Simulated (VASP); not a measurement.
Calculation: PBEsol GGA, VASP's PBE PAW potentials (set 64) (plane waves; VASP 6.6.1).

VASP input:

File POSCAR:
```
LiTaO3
1.0
  2.5668799126   1.4819892140   4.5987280924
 -2.5668799126   1.4819892140   4.5987280924
  0.0000000000  -2.9639774295   4.5987280928
Li Ta O
2 2 6
Cart
 -0.0000000000   0.0000007158   9.8898245861
  0.0000000000   0.0000002165   2.9917324473
 -0.0000000000   0.0000000010   0.0140346003
  0.0000000000   0.0000005003   6.9121267391
  1.0037415004   1.3246837388   5.9504945640
 -1.6490800908   0.2069244574   5.9504945641
  0.6453385904  -1.5316069042   5.9504945643
 -0.6453385904   1.4323710245   8.2498586103
  1.5631384122  -0.1573049759   8.2498586104
 -0.9177998218  -1.2750642574   8.2498586105
```

**INCAR**
```
SYSTEM = LiTaO3
PREC = Accurate; ENCUT = 520; LREAL = .False.
LASPH = .True.
EDIFF = 1E-6; NELM = 100; ALGO = Normal
LMAXMIX = 6
ISMEAR = 0; SIGMA = 0.05
GGA = PS
IBRION = 2; NSW = 60; ISIF = 3
EDIFFG = -0.02
LWAVE = .False.; LCHARG = .False.
```

### KPOINTS
```
Automatic
0
Gamma
5 5 5
```

POTCAR, in this order: Li_sv Ta_pv O (PBE.64 set). Program: vasp_std.

What will the output report for the number of irreducible k-points (NKPTS), largest plane-wave count, number of space-group operations, FFT grid (NGX, NGY, NGZ)?

The number of irreducible k-points (NKPTS) comes out as 19 and the largest plane-wave count comes out as 2855. The number of space-group operations is 6 and the FFT grid (NGX, NGY, NGZ) comes out as 42 × 42 × 42.

The structure comes from a computed database's LiTaO3 entry (R3c); how it stands against other phases isn't given here. This run relaxes it. Symmetry was kept, so distortions that lower it aren't found. The start is the result of an earlier pass.
